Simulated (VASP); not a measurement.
A convergence study with VASP on Mg2Si (antifluorite): one setting is varied, all else stays as given below, so the limit is that of these other settings. The cell's lengths are 1 % over those of the tabulated start and one atom is moved, so it is off equilibrium.

```xyz
3
Lattice="0.0000 3.2067 3.2067 3.2067 0.0000 3.2067 3.2067 3.2067 0.0000" Properties=species:S:1:pos:R:3 pbc="T T T"
Mg     1.6034     1.6034     1.6034
Mg     4.8101     4.8101     4.8101
Si     0.0606     0.0000     0.0000
```

Method: LDA (Ceperley-Alder, Perdew-Zunger), VASP's LDA PAW potentials (set 64) (plane waves; VASP). The tightest run used: 1000 eV cut-off, 7×7×7 Γ-centred mesh, Gaussian smearing of 0.050 eV, potentials Mg Si.

Gaps are read on the run's mesh, which can miss a band edge.

Problem. The settings run are ENCUT = 150; ENCUT = 250; ENCUT = 350; ENCUT = 450; ENCUT = 550; ENCUT = 600; ENCUT = 650; ENCUT = 700; ENCUT = 750; ENCUT = 800; ENCUT = 850; ENCUT = 1000. From which on does the energy per atom stay within 0.002 eV/atom of the tightest run?

Solution. From ENCUT = 350 on: it is off by 0.0002 there and by no more than 0.002 in any finer run, while ENCUT = 250 is off by 0.0026.
```tsv
setting	E (eV/atom)	pressure (GPa)	gap on the mesh (eV)	plane waves	difference judged (eV/atom)
ENCUT = 150	-3.3393	-4.07	0.323	286	0.0112
ENCUT = 250	-3.3479	-3.99	0.322	609	0.0026
ENCUT = 350	-3.3503	-3.94	0.320	990	0.0002
ENCUT = 450	-3.3504	-3.93	0.319	1459	0.0001
ENCUT = 550	-3.3504	-3.93	0.319	1948	0.0001
ENCUT = 600	-3.3505	-3.93	0.319	2229	0.0000
ENCUT = 650	-3.3505	-3.93	0.319	2509	0.0000
ENCUT = 700	-3.3505	-3.93	0.319	2791	0.0000
ENCUT = 750	-3.3505	-3.93	0.319	3119	0.0000
ENCUT = 800	-3.3505	-3.93	0.319	3404	0.0000
ENCUT = 850	-3.3505	-3.93	0.319	3731	0.0000
ENCUT = 1000	-3.3505	-3.93	0.319	4764	0.0000
```

Left out are rungs that failed or repeat a setting and relaxations that didn't move; long series are thinned to 24 rows.

The compound is Mg2Si in the antifluorite structure. The cell was not relaxed at this level, it is distorted from the ideal structure.
